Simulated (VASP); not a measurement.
PbI₂ (space group P-3m1): computed properties

Computed with SCAN meta-GGA, VASP's PBE PAW potentials (set 64) (plane waves; VASP).

| Property | Value |
|---|---|
| space group | P-3m1 (164) |
| cell | a = 4.5988 Å, b = 4.5988 Å, c = 7.1316 Å, α = 90.00°, β = 90.00°, γ = 120.00° |
| volume per atom | 43.54 Å^3/atom |
| band gap (over mesh and band path) | 2.54 eV |
| smallest direct gap (over mesh and band path) | 2.54 eV |
| band-edge character | direct, A to A |
| density | 5.86 g/cm³ |

```xyz
3
Lattice="4.5988 0.0000 0.0000 -2.2994 3.9827 0.0000 0.0000 0.0000 7.1316" Properties=species:S:1:pos:R:3 pbc="T T T"
Pb     0.0000     0.0000     0.0000
I      0.0000     2.6551     1.8678
I      2.2994     1.3276     5.2637
```

Unless said otherwise, spin-orbit coupling is left out, though it shifts the bands of the heavy elements here.

The structure comes from a measured PbI2 entry (P-3m1) of the Crystallography Open Database, whose conditions weren't checked. It was relaxed first. Symmetry was kept, so distortions that lower it aren't found.
